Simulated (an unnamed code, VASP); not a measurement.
# Cross-check of CoO (zincblende prototype) between VASP and the unnamed code, part 3 of 3

Aim: how closely do two programs agree when they are given the same cell, functional and k mesh? The cell is invented: As first built, before any earlier steps moved the atoms or strained the cell (in the runner's words): zincblende prototype, lattice guessed from radii. It may not be a known or stable phase. The cell is taken from a series of runs on this material, whose earlier steps may have relaxed, scaled, displaced or heated it; both programs get it as it stands.

VASP 6.6.1 and the unnamed code.

So far. Step 6 (VASP: single point, LDA, DFT+U, pair 2): The run ends at a pressure of -7.76 GPa, with forces up to 1.2e-4 eV/Å.

## 8. The unnamed code: single point, LDA, DFT+U, pair 3

Level of this step: the unnamed code beside VASP: Kohn-Sham DFT, plane waves, LDA, DFT+U (unnamed code).

With cell and atoms fixed, the geometry can't cause a difference; cores, projectors, grids and the points listed under the comparison can.

The cell is taken from a series of runs on this material, whose earlier steps may have relaxed, scaled, displaced or heated it; both programs get it as it stands.

input.yaml

```yaml
crystal:
  lattice:
    - [0.0, -2.285144763, -2.285144763]
    - [-4.570289526, 0.0, 0.0]
    - [2.285144763, 4.570289526, -2.285144763]
  atoms:
    - { symbol: Co, position: [0.666666667, 0.666666667, 0.333333333], spin: 3.0 }
    - { symbol: Co, position: [0.333333333, 0.333333333, 0.666666667], spin: 3.0 }
    - { symbol: Co, position: [0.0, 0.0, 0.0], spin: 3.0 }
    - { symbol: O, position: [0.166666667, 0.416666667, 0.333333333] }
    - { symbol: O, position: [0.833333333, 0.083333333, 0.666666667] }
    - { symbol: O, position: [0.5, 0.75, 0.0] }
magnetization:
  spin_polarized: true
kpoints:
  mp_grid: { grid: [9, 9, 9] }
hamiltonian:
  xc: lda
  hubbard:
    sites:
      - { species: Co, l: d, u_eff: 6.12 }
      - { site: 0, l: d, u_eff: 6.12, starting_ns: [{ spin: up, occupation_matrix: co1_major }, { spin: down, occupation_matrix: co1_minor }] }
      - { site: 1, l: d, u_eff: 6.12, starting_ns: [{ spin: up, occupation_matrix: co1_major }, { spin: down, occupation_matrix: co1_minor }] }
      - { site: 2, l: d, u_eff: 6.12, starting_ns: [{ spin: up, occupation_matrix: co1_major }, { spin: down, occupation_matrix: co1_minor }] }
    projectors: ortho-atomic
    occupation_matrices:
      co1_major:
        matrix:
          - [0.999, 0.0, 0.0, 0.0, 0.0]
          - [0.0, 0.995, 0.0, 0.0, 0.0]
          - [0.0, 0.0, 0.995, 0.0, 0.0]
          - [0.0, 0.0, 0.0, 0.999, 0.0]
          - [0.0, 0.0, 0.0, 0.0, 0.995]
      co1_minor:
        matrix:
          - [0.992, 0.0, 0.0, 0.0, 0.0]
          - [0.0, 0.105, 0.0, 0.0, 0.0]
          - [0.0, 0.0, 0.105, 0.0, 0.0]
          - [0.0, 0.0, 0.0, 0.992, 0.0]
          - [0.0, 0.0, 0.0, 0.0, 0.105]
scf:
  occupations: { method: fermi_dirac, width: 0.05 }
output:
  eigenvalues: true
```

Started as:

```
$ dft run input.yaml --threads 4 --pin off --max-ram 8192MiB --backend cpu --events-out ev --progress --plain --runs-dir out
```

Numbers of over 12 decimals in the logs are rounded to 6 here.

Log:

```text
[...]
Crystal: 6 atoms, lattice volume = 71.597 Å³
Basis set: ecut = 420 eV, 1391 PW (Γ)
Bands: 47, of which v1, the nominal top of the filled ones, is band 35 counted from 1 (34 counted from 0)
Symmetry: 12 space group operations
[...]
k-points: 125 of 729 (time reversal used)
[...]
Starting moments: Σ|m| = 9 μB on 3 of 6 sites
[...]
k-point 0 ↑: bands = [... 31 lower, 5.0090, 6.8590, 6.8590, 7.8529, 7.8529, 9.3371, 9.3371, 9.3371, ... 8 higher]
  k-point 1 ↑: bands = [... 31 lower, 5.4178, 6.8751, 6.9236, 7.5245, 8.1723, 9.0254, 9.2804, 9.3229, ... 8 higher]
  k-point 2 ↑: bands = [... 31 lower, 5.8921, 6.9070, 7.1287, 7.2136, 8.4641, 8.5310, 9.1071, 9.2795, ... 8 higher]
  k-point 124 ↓: bands = [... 31 lower, 11.4168, 12.2173, 12.9027, 12.9027, 13.0066, 13.0066, 13.3800, 13.3800, ... 8 higher]
Occupation matrices written to <dir>
[key lines of the parts left out:]
SCF converged after 13 iterations
Magnetization: 9.0000 μB (39.0000 up, 30.0000 down)
Free energy (F): -16844.149708 eV
Fermi energy:    9.727597 eV
```

The job ended after 27 s (4 threads of Arm Neoverse V2, shared host; peak memory 0.88 GiB).

## 9. VASP: single point, LDA, DFT+U, pair 3

The same cell, functional (in two slightly different forms), mesh and smearing now go to VASP, with its own data sets.

INCAR

```
SYSTEM = CoO
PREC = Accurate
ENCUT = 520
EDIFF = 1E-06
NELM = 200
ISMEAR = -1
SIGMA = 0.05
LREAL = .FALSE.
ALGO = Normal
GGA = PW92
NBANDS = 36
ISPIN = 2
MAGMOM = 2.5 2.5 2.5 0.16 0.16 0.16
LDAU = .TRUE.
LDAUTYPE = 2
LDAUL = 2 -1
LDAUU = 6.12 0
LDAUJ = 0 0
LDAUPRINT = 1
LASPH = .TRUE.
LMAXMIX = 4
LORBIT = 11
LWAVE = .FALSE.
LCHARG = .FALSE.
ISIF = 2
GGA_COMPAT = .FALSE.
KPAR = 2
```

POSCAR

```
CoO
1.0
    0.0000000000     -2.2851447630     -2.2851447630
   -4.5702895260      0.0000000000      0.0000000000
    2.2851447630      4.5702895260     -2.2851447630
Co O
3 3
Direct
    0.6666666667      0.6666666667      0.3333333333
    0.3333333333      0.3333333333      0.6666666667
    0.0000000000      0.0000000000      0.0000000000
    0.1666666667      0.4166666667      0.3333333333
    0.8333333333      0.0833333333      0.6666666667
    0.5000000000      0.7500000000      0.0000000000
```

KPOINTS

```
Automatic mesh
0
Gamma
9 9 9
0 0 0
```

The projector-augmented-wave data sets are Co and O (LDA family, release 64).

Started as:

```
$ mpirun -np 2 vasp_std
```

Log:

```text
[... set-up lines as in an earlier step ...]
 entering main loop
       N       E                     dE             d eps       ncg     rms          rms(c)
DAV:   1     0.437295105977E+03    0.43730E+03   -0.20234E+04 18040   0.147E+03
DAV:   2     0.237442352822E+02   -0.41355E+03   -0.37313E+03 18440   0.354E+02
DAV:   3    -0.376454295432E+02   -0.61390E+02   -0.59105E+02 19708   0.155E+02
DAV:   4    -0.396669980535E+02   -0.20216E+01   -0.20067E+01 21056   0.300E+01
[...]
DAV:  16    -0.381191488345E+02   -0.21695E-04   -0.90460E-05 24632   0.115E-01    0.123E-02
DAV:  17    -0.381191513377E+02   -0.25032E-05   -0.84449E-06 21708   0.241E-02    0.495E-03
DAV:  18    -0.381191514066E+02   -0.68895E-07   -0.79023E-07 11472   0.194E-02
   1 F= -.38119151E+02 E0= -.38119151E+02  d E =-.300012E-06  mag=     9.0000
```

Parts of OUTCAR (step 9):

```text
  Total       -3.2847500     -3.2848529     -3.2848529      0.0000000      0.0021681      0.0000000
  in kB      -73.5056120    -73.5079144    -73.5079144      0.0000000      0.0485173      0.0000000
  external PRESSURE =     -73.5071470 kB  Pullay stress =       0.0000000 kB

 POSITION                                       TOTAL-FORCE (eV/Angst)
 -----------------------------------------------------------------------------------
     -2.28514     -0.00000     -2.28514        -0.000247     -0.000000     -0.000000
      0.00000      2.28514     -2.28514        -0.000247     -0.000000      0.000000
      0.00000      0.00000      0.00000        -0.000247      0.000000      0.000000
     -1.14257      1.14257     -1.14257         0.000247      0.000000      0.000000
      1.14257      1.14257     -3.42772         0.000247     -0.000000     -0.000000
     -3.42772     -1.14257     -1.14257         0.000247     -0.000000     -0.000000
 -----------------------------------------------------------------------------------
    total drift:                                0.000370     -0.000017      0.000007

  FREE ENERGIE OF THE ION-ELECTRON SYSTEM (eV)
  ---------------------------------------------------
  free  energy   TOTEN  =       -38.1191514066 eV

  energy  without entropy=      -38.1191511066  energy(sigma->0) =      -38.11915126

 magnetization (x)
# of ion       s       p       d       tot
------------------------------------------
    1        0.017   0.044   2.722   2.783
    2        0.017   0.044   2.722   2.783
    3        0.017   0.044   2.722   2.783
    4        0.010   0.130   0.000   0.140
    5        0.010   0.130   0.000   0.140
    6        0.010   0.130   0.000   0.140
--------------------------------------------------
tot          0.082   0.522   8.165   8.769

[... 2 parts as in an earlier step ...]

[... 1 further part left out ...]
[key lines of the parts left out:]
E-fermi :   4.9112
```

The run ends at a pressure of -7.35 GPa, with forces up to 2.5e-4 eV/Å.

## 10. Side by side

What differs besides the data sets and the points named for the pairs above, as far as they apply: the data sets hold 69 valence electrons in the unnamed code (on its default PAW (the set named soft_2) files) and 45 in VASP. Total energies have different zeros and are not compared.

The two programs side by side:

```tsv
quantity	unnamed code	VASP	difference
total moment (μB)	9.00	9.00	0.00
moment on Co1 (μB)	2.50	2.78	-0.28
moment on Co2 (μB)	2.50	2.78	-0.28
moment on Co3 (μB)	2.50	2.78	-0.28
moment on O4 (μB)	0.17	0.14	+0.02
moment on O5 (μB)	0.17	0.14	+0.02
moment on O6 (μB)	0.17	0.14	+0.02
```

## 11. What came out

```
difference in total moment (single point, LDA, DFT+U, pair 1) : 0 μB
difference in total moment (single point, LDA, DFT+U, pair 2) : 0 μB
difference in total moment (single point, LDA, DFT+U, pair 3) : 0 μB
```

In words: The difference in total moment is 0 μB (single point, LDA, DFT+U, pair 1). The data sets hold unlike numbers of valence electrons (69 in the unnamed code and 45 in VASP), so part of the differences may come from the potentials. Pairs 1 and 2 hold one cell, so they aren't independent. 1 further pair of this series is not shown here. How closely two codes agree says nothing of how well the functional describes the real material.

[Lines on the potential files, build, host, timing and source positions are cut from VASP's logs without a mark.]

[Logs are printed without paths, hosts, clocks, repeated set-up lines and the standing remarks that a program may print on its own settings, such as how far it seeks lower states.]

[Hosts, paths, dates, database ids (printed as entryN), source tags and the programs' standing remarks are cut or masked in the printed files.]

[VASP runs that did not converge can be left out without a line of their own.]
